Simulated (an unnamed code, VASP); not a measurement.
# Si2Ni (NiSi2 strained to the junction's net) in two plane-wave programs, part 2 of 2

One calculation is typed for both programs; each brings its own data sets. How far apart do they land? The cell is generated by rule, not measured, and may not be a known phase. Of the first pair: The structure shown is the start of the unnamed-code relaxation below; VASP solves that cell, so the two are compared at the walk's first step.

VASP 6.6.1 and the unnamed code.

So far: The structure; the unnamed code: relaxation, PBE; VASP: single point, PBE, start cell, pair 1.

**3. VASP: single point, PBE, start cell, pair 1 (continued)**

Level of this step: PBE, no spin polarisation; plane waves and PAW (Si, Ni); invented cell (VASP).

Numbers of over 12 decimals in the logs are rounded to 6 here.

From OUTCAR (step 3):

```text
ion  position               nearest neighbor table
   1  0.000  0.000  0.000-   9 2.34   7 2.37   7 2.37   7 2.37   2 2.72   2 2.72   2 2.72   6 2.72
                             6 2.72   6 2.72
   2  0.667  0.333  0.167-   8 2.34   7 2.37   7 2.37   7 2.37   3 2.72   1 2.72   1 2.72   1 2.72
                             3 2.72   3 2.72
   3  0.333  0.667  0.333-   7 2.34   8 2.37   8 2.37   8 2.37   2 2.72   4 2.72   4 2.72   4 2.72
                             2 2.72   2 2.72
   4  0.000  0.000  0.500-   9 2.34   8 2.37   8 2.37   8 2.37   5 2.72   5 2.72   3 2.72   3 2.72
                             5 2.72   3 2.72
   5  0.667  0.333  0.667-   8 2.34   9 2.37   9 2.37   9 2.37   6 2.72   4 2.72   4 2.72   4 2.72
                             6 2.72   6 2.72
   6  0.333  0.667  0.833-   7 2.34   9 2.37   9 2.37   9 2.37   5 2.72   5 2.72   5 2.72   1 2.72
                             1 2.72   1 2.72
   7  0.333  0.667  0.083-   3 2.34   6 2.34   2 2.37   1 2.37   1 2.37   2 2.37   2 2.37   1 2.37

  LATTYP: Found a hexagonal cell.
 ALAT       =     3.8680000000
 C/A-ratio  =     2.4189046019

 Subroutine GETGRP returns: Found 12 space group operations
 (whereof  6 operations were pure point group operations)

The static configuration has the point symmetry C_3v.
 The point group associated with its full space group is D_3d.

 Found     50 irreducible k-points:

   k-points           NKPTS =     50   k-points in BZ     NKDIM =     50   number of bands    NBANDS=     36

   dimension x,y,z NGX =    30 NGY =   30 NGZ =   70
   dimension x,y,z NGXF=    60 NGYF=   60 NGZF=  140

   ENCUT  =  520.0 eV  38.22 Ry    6.18 a.u.   7.19  7.19 17.40*2*pi/ulx,y,z

   NELECT =      54.0000    total number of electrons

 k-points in reciprocal lattice and weights: Automatic mesh
   0.00000000  0.00000000  0.00000000       0.002
   0.08333333  0.00000000  0.00000000       0.014
   0.16666667  0.00000000  0.00000000       0.014
   0.25000000  0.00000000  0.00000000       0.014
   0.33333333  0.00000000  0.00000000       0.014
   0.41666667  0.00000000  0.00000000       0.014
   0.50000000  0.00000000  0.00000000       0.007
   0.08333333  0.08333333  0.00000000       0.014
   0.16666667  0.08333333  0.00000000       0.028
[...]
-0.25000000 -0.41666667  0.33333333       0.028
   0.33333333  0.33333333  0.33333333       0.009

 average (electrostatic) potential at core
       1 -80.2090       2 -80.2090       3 -80.2090       4 -80.2090       5 -80.2090
       6 -80.2090       7 -82.5748       8 -82.5749       9 -82.5749

 E-fermi :  10.0600

 k-point     1 :       0.0000    0.0000    0.0000
  band No.  band energies     occupation
    ...
     21       9.3545      1.99827
     22       9.3545      1.99827
     23       9.3546      1.99827
     24       9.3546      1.99827
     25       9.6319      1.97271
     26      11.4002      0.00000
     27      11.4002      0.00000
     28      11.7385      0.00000
     29      11.7385      0.00000
     30      11.8703      0.00000
    ...

 k-point     2 :       0.0833    0.0000    0.0000
  band No.  band energies     occupation
    ...
     21       8.5292      2.00000
     22       8.7978      1.99999
     23       9.1972      1.99964
     24       9.5556      1.98719
     25       9.5960      1.98087
     26      10.8751      0.00058
     27      10.9925      0.00018
     28      11.0507      0.00010
     29      11.5572      0.00000
     30      11.7684      0.00000
    ...

 k-point     3 :       0.1667    0.0000    0.0000
  band No.  band energies     occupation
    ...
     21       7.7731      2.00000
     22       8.1869      2.00000
     23       8.5139      2.00000
     24       8.9318      1.99997
     25       9.3909      1.99752
     26      10.2111      0.36155
     27      10.3468      0.10756
     28      10.4600      0.03596
     29      11.3635      0.00000
     30      11.6045      0.00000
    ...

  Total       -1.1848496     -1.1848495      1.9369540      0.0000000     -0.0000000      0.0000000
  in kB      -15.6590385    -15.6590360     25.5988915      0.0000000     -0.0000000      0.0000000
  external PRESSURE =      -1.9063943 kB  Pullay stress =       0.0000000 kB

  energy-cutoff  :      520.00
  volume of cell :      121.23
      direct lattice vectors                 reciprocal lattice vectors
     3.868000000  0.000000000  0.000000000     0.258531541  0.149263266  0.000000000
    -1.934000000  3.349786000  0.000000000     0.000000000  0.298526533  0.000000000
     0.000000000  0.000000000  9.356323000     0.000000000  0.000000000  0.106879594

 POSITION                                       TOTAL-FORCE (eV/Angst)
 -----------------------------------------------------------------------------------
      0.00000      0.00000      0.00000         0.000000      0.000000      0.067440
      1.93400      1.11659      1.55939         0.000000      0.000000     -0.067440
     -0.00000      2.23319      3.11877         0.000000     -0.000000      0.067440
      0.00000      0.00000      4.67816        -0.000000      0.000000     -0.067440
      1.93400      1.11659      6.23755         0.000000     -0.000000      0.067440
     -0.00000      2.23319      7.79694        -0.000000     -0.000000     -0.067440
     -0.00000      2.23319      0.77969        -0.000000     -0.000000     -0.000000
      1.93400      1.11659      3.89847         0.000000     -0.000000     -0.000000
      0.00000      0.00000      7.01724        -0.000000     -0.000000     -0.000000
 -----------------------------------------------------------------------------------
    total drift:                                0.000000      0.000000     -0.000125

  FREE ENERGIE OF THE ION-ELECTRON SYSTEM (eV)
  ---------------------------------------------------
  free  energy   TOTEN  =       -52.1243671389 eV

  energy  without entropy=      -52.0297529814  energy(sigma->0) =      -52.07706006

 total charge
# of ion       s       p       d       tot
------------------------------------------
    1        0.744   0.830   0.000   1.574
    2        0.744   0.830   0.000   1.574
    3        0.744   0.830   0.000   1.574
    4        0.744   0.830   0.000   1.574
    5        0.744   0.830   0.000   1.574
    6        0.744   0.830   0.000   1.574
    7        0.547   0.768   8.434   9.750
    8        0.547   0.768   8.434   9.750
    9        0.547   0.768   8.434   9.750
--------------------------------------------------
tot          6.103   7.286  25.303  38.692

[... 3 further parts left out ...]
```

This run has no spin polarisation, so a moment on Ni, if there is one, isn't seen.

**4. Comparison**

Known differences besides the potentials themselves: the data sets hold 78 valence electrons in the unnamed code (on its default PAW (the set named soft_2) files) and 54 in VASP; the cutoff is 420 eV in the unnamed code and 520 eV in VASP. Total energies have different zeros and are not compared.

Forces (eV/Å; atoms numbered as in POSCAR):

```tsv
atom	unnamed code x, y, z	VASP x, y, z
Si1	0.000, 0.000, 0.067	0.000, 0.000, 0.067
Si2	0.000, 0.000, -0.067	0.000, 0.000, -0.067
Si3	0.000, 0.000, 0.067	0.000, 0.000, 0.067
Si4	0.000, 0.000, -0.067	0.000, 0.000, -0.067
Si5	0.000, 0.000, 0.067	0.000, 0.000, 0.067
Si6	0.000, 0.000, -0.067	0.000, 0.000, -0.067
Ni7	0.000, 0.000, 0.000	0.000, 0.000, 0.000
Ni8	0.000, 0.000, 0.000	0.000, 0.000, 0.000
Ni9	0.000, 0.000, 0.000	0.000, 0.000, 0.000
```

The forces differ by 0.2 meV/Å r.m.s., which is 0.6 % of the r.m.s. force of 0.032 eV/Å (both taken over all components).

**5. The unnamed code: relaxation, PBE**

This run makes the geometry at which the two programs are then compared. The cell compared in this pair holds 122.31 Å³, against 121.23 Å³ for the pair before.

The structure compared here is the end of the unnamed-code relaxation.

This is the run of step 2 again, met here at its other cell.

**6. VASP: single point, PBE, cell relaxed in part, pair 2**

The same cell, functional, mesh and smearing now go to VASP, with its own data sets.

File INCAR:

```
SYSTEM = Si2Ni
PREC = Accurate
ENCUT = 600
EDIFF = 1E-06
NELM = 120
ISMEAR = -1
SIGMA = 0.1
LREAL = .FALSE.
ALGO = Normal
GGA = PE
NBANDS = 36
LASPH = .TRUE.
LORBIT = 11
LWAVE = .FALSE.
LCHARG = .FALSE.
ISIF = 2
GGA_COMPAT = .FALSE.
KPAR = 2
```

File POSCAR:

```
Si2Ni
1.0
    3.8680000000      0.0000000000      0.0000000000
   -1.9340000000      3.3497862618      0.0000000000
    0.0000000000      0.0000000000      9.4398917180
Si Ni
6 3
Direct
    0.0000000000      0.0000000000      0.9998814259
    0.6666666667      0.3333333333      0.1667852407
    0.3333333333      0.6666666667      0.3332147593
    0.0000000000      0.0000000000      0.5001185741
    0.6666666667      0.3333333333      0.6665480926
    0.3333333333      0.6666666667      0.8334519074
    0.3333333333      0.6666666667      0.0833333333
    0.6666666667      0.3333333333      0.4166666667
    0.0000000000      0.0000000000      0.7500000000
```

File KPOINTS:

```
Automatic mesh
0
Gamma
12 12 3
0 0 0
```

The projector-augmented-wave data sets are Si and Ni (PBE family, release 64).

Launch:

```
> mpirun -np 2 vasp_std
```

Log:

```text
[... set-up lines as in an earlier step ...]
 entering main loop
       N       E                     dE             d eps       ncg     rms          rms(c)
DAV:   1     0.352868272797E+03    0.35287E+03   -0.24967E+04  3600   0.175E+03
DAV:   2    -0.253789841968E+02   -0.37825E+03   -0.36427E+03  3608   0.365E+02
DAV:   3    -0.567224029297E+02   -0.31343E+02   -0.30040E+02  4184   0.117E+02
DAV:   4    -0.580884292139E+02   -0.13660E+01   -0.13498E+01  4552   0.221E+01
[...]
DAV:  13    -0.521322791061E+02    0.71947E-04   -0.59536E-04  4672   0.391E-01    0.311E-02
DAV:  14    -0.521322827859E+02   -0.36798E-05   -0.65121E-05  4824   0.846E-02    0.278E-02
DAV:  15    -0.521322833594E+02   -0.57352E-06   -0.46935E-06  4052   0.119E-02
   1 F= -.52132283E+02 E0= -.52085819E+02  d E =-.929294E-01
```

Hardware: 2 MPI ranks of AMD EPYC 9R45 (Zen 5), shared host.

From OUTCAR (step 6):

```text
  Total       -1.6848068     -1.6848068      0.0028826      0.0000000     -0.0000000      0.0000000
  in kB      -22.0693796    -22.0693796      0.0377588      0.0000000     -0.0000000      0.0000000
  external PRESSURE =     -14.7003335 kB  Pullay stress =       0.0000000 kB

 POSITION                                       TOTAL-FORCE (eV/Angst)
 -----------------------------------------------------------------------------------
      0.00000      0.00000      9.43877        -0.000000     -0.000000      0.002328
      1.93400      1.11660      1.57443        -0.000000     -0.000000     -0.002328
     -0.00000      2.23319      3.14551         0.000000     -0.000000      0.002328
      0.00000      0.00000      4.72107         0.000000      0.000000     -0.002328
      1.93400      1.11660      6.29214        -0.000000     -0.000000      0.002328
     -0.00000      2.23319      7.86770        -0.000000     -0.000000     -0.002328
     -0.00000      2.23319      0.78666        -0.000000      0.000000      0.000000
      1.93400      1.11660      3.93329         0.000000      0.000000      0.000000
      0.00000      0.00000      7.07992         0.000000      0.000000      0.000000
 -----------------------------------------------------------------------------------
    total drift:                                0.000000      0.000000     -0.000000

  FREE ENERGIE OF THE ION-ELECTRON SYSTEM (eV)
  ---------------------------------------------------
  free  energy   TOTEN  =       -52.1322833594 eV

  energy  without entropy=      -52.0393539151  energy(sigma->0) =      -52.08581864

[... 1 part as in an earlier step ...]

[... 2 further parts left out ...]
[key lines of the parts left out:]
E-fermi :   9.9269
```

The run ends at a pressure of -1.47 GPa, with forces up to 0.0023 eV/Å.

**7. Differences**

What differs besides the data sets and the points named for the pairs above, as far as they apply: the data sets hold 78 valence electrons in the unnamed code (on its default PAW (the set named soft_2) files) and 54 in VASP; the cutoff is 420 eV in the unnamed code and 600 eV in VASP; the unnamed code's pressure holds a Pulay correction, VASP's none. Total energies have different zeros and are not compared.

The two programs side by side:

```tsv
quantity	unnamed code	VASP	difference
pressure (GPa)	-1.46	-1.47	+0.01
```

**8. Summary of results**

| Quantity | Value |
| --- | --- |
| r.m.s. force difference (single point, PBE, start cell, pair 1) | 0.18 meV/Å |
| difference in pressure (single point, PBE, cell relaxed in part, pair 2) | 0.0088 GPa |

**Reading.** The r.m.s. force difference is 0.18 meV/Å (single point, PBE, start cell, pair 1), within the 12 meV/Å picked in this series as the mark of a large difference. The data sets hold unlike numbers of valence electrons (78 in the unnamed code and 54 in VASP), so part of the differences may come from the potentials. How closely two codes agree says nothing of how well the functional describes the real material.

[Lines on the potential files, build, host, timing and source positions are cut from VASP's logs without a mark.]

[Logs are printed without paths, hosts, clocks, repeated set-up lines and the standing remarks that a program may print on its own settings, such as how far it seeks lower states.]

[Hosts, paths, dates, database ids (printed as entryN), source tags and the programs' standing remarks are cut or masked in the printed files.]

[VASP runs that did not converge can be left out without a line of their own.]
